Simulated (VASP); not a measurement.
Method: LDA (Ceperley-Alder, Perdew-Zunger), VASP's LDA PAW potentials (set 64) (plane waves; VASP).

VASP ran on this input.

### INCAR
```
SYSTEM = GeF4
PREC = Accurate
ENCUT = 520
EDIFF = 1E-7
NELM = 100
ALGO = Normal
LREAL = .FALSE.
LASPH = .TRUE.
ISMEAR = -5
LMAXMIX = 4
LWAVE = .FALSE.
LCHARG = .TRUE.
LORBIT = 11
NEDOS = 601
ISIF = 2
LEFG = .TRUE.
```

### KPOINTS
```
Automatic mesh
0
Gamma
7 7 7
0 0 0
```

POSCAR:
```
GeF4
1
   -2.5608702528     2.5608702528     2.5608702528
    2.5608702528    -2.5608702528     2.5608702528
    2.5608702528     2.5608702528    -2.5608702528
Ge F
1 4
Direct
  0.0000000000   0.0000000000   0.0000000000
  0.0000000000   0.6170624118   0.0000000000
  0.3829375882   0.3829375882   0.3829375882
  0.6170624118   0.0000000000   0.0000000000
  0.0000000000   0.0000000000   0.6170624118
```

POTCAR, in this order: Ge_d F (LDA.64 set). Program: vasp_std.

Output of the run:

### OSZICAR
```
       N       E                     dE             d eps       ncg     rms          rms(c)
DAV:   1     0.476851169947E+03    0.47685E+03   -0.23286E+04  1217   0.336E+03
DAV:   2     0.290905142992E+02   -0.44776E+03   -0.43783E+03  1200   0.837E+02
DAV:   3    -0.258615353437E+02   -0.54952E+02   -0.54781E+02  1057   0.193E+02
DAV:   4    -0.284702194315E+02   -0.26087E+01   -0.26059E+01  1317   0.465E+01
DAV:   5    -0.285203000296E+02   -0.50081E-01   -0.50065E-01  1150   0.635E+00    0.104E+01
DAV:   6    -0.259574480174E+02    0.25629E+01   -0.82143E+00  1474   0.811E+01    0.435E+00
DAV:   7    -0.258685216631E+02    0.88926E-01   -0.74676E-01  1295   0.674E+00    0.228E+00
DAV:   8    -0.258059356793E+02    0.62586E-01   -0.14375E-01  1330   0.438E+00    0.438E-01
DAV:   9    -0.258024108722E+02    0.35248E-02   -0.19590E-02  1536   0.407E+00    0.147E-01
DAV:  10    -0.258025462181E+02   -0.13535E-03   -0.31865E-03  1176   0.481E-01    0.690E-02
DAV:  11    -0.258025464327E+02   -0.21457E-06   -0.20213E-04  1195   0.141E-01    0.399E-02
DAV:  12    -0.258025443167E+02    0.21160E-05   -0.85141E-06  1409   0.315E-02    0.250E-02
DAV:  13    -0.258025428601E+02    0.14566E-05   -0.83501E-06  1570   0.586E-02    0.279E-03
DAV:  14    -0.258025427813E+02    0.78747E-07   -0.68045E-07  1491   0.245E-02
   1 F= -.25802543E+02 E0= -.25802543E+02  d E =0.000000E+00
```

**OUTCAR**
```
------------------------ aborting loop because EDIFF is reached ----------------------------------------
  FORCE on cell =-STRESS in cart. coord.  units (eV):
  Direction    XX          YY          ZZ          XY          YZ          ZX
  --------------------------------------------------------------------------------------
  Total        0.0122799      0.0122799      0.0122799      0.0000000     -0.0000000      0.0000000
  in kB        0.2928741      0.2928741      0.2928741      0.0000000     -0.0000000      0.0000000
  external PRESSURE =       0.2928741 kB  Pullay stress =       0.0000000 kB
  volume of cell :       67.18
      direct lattice vectors                 reciprocal lattice vectors
    -2.560870253  2.560870253  2.560870253     0.000000000  0.195246128  0.195246128
     2.560870253 -2.560870253  2.560870253     0.195246128  0.000000000  0.195246128
     2.560870253  2.560870253 -2.560870253     0.195246128  0.195246128  0.000000000
  FREE ENERGIE OF THE ION-ELECTRON SYSTEM (eV)
  ---------------------------------------------------
  free  energy   TOTEN  =       -25.8025427813 eV

  energy  without entropy=      -25.8025427813  energy(sigma->0) =      -25.80254278

 total charge

# of ion       s       p       d       tot
------------------------------------------
    1        0.933   1.257  10.545  12.735
    2        1.738   4.337   0.000   6.075
    3        1.738   4.337   0.000   6.075
    4        1.738   4.337   0.000   6.075
    5        1.738   4.337   0.000   6.075
--------------------------------------------------
tot          7.885  18.605  10.545  37.035
```
(Selected blocks of OUTCAR.)

The structure comes from a computed database's GeF4 entry (I-43m); how it stands against other phases isn't given here. It was relaxed first, which changed the volume by -10 %.
